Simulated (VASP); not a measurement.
Data:

```
CELL_PARAMETERS angstrom
      0.00000     2.28613     2.28613
      2.24131     0.04483     2.24131
      2.24131     2.24131     0.04483
ATOMIC_POSITIONS crystal
  Nb 0.00000 0.00000 0.00000
  C  0.50000 0.50000 0.50000
```

These are PBE GGA, VASP's PBE PAW potentials (set 64) (plane waves; VASP) values and carry that method's errors. Numerical set-up: 600 eV cut-off, 14×14×14 Γ-centred mesh, first-order Methfessel-Paxton smearing of 0.10 eV, potentials Nb_sv C.

Q: What does the run give for the energy per atom (σ→0), band gap (on the k-mesh) with the smallest direct gap where there is one?

A: 
```json
{
 "band gap (on the k-mesh)": "none (metal, semimetal or under 0.01 eV)",
 "energy per atom (σ→0)": "-10.264 eV/atom"
}
```

Only differences to runs with the same potentials and settings are physical.

The compound is NbC in the rock salt structure. This cell was strained or had an atom moved on purpose. The electron count is odd and the run is not spin-polarised, which forces a metal.
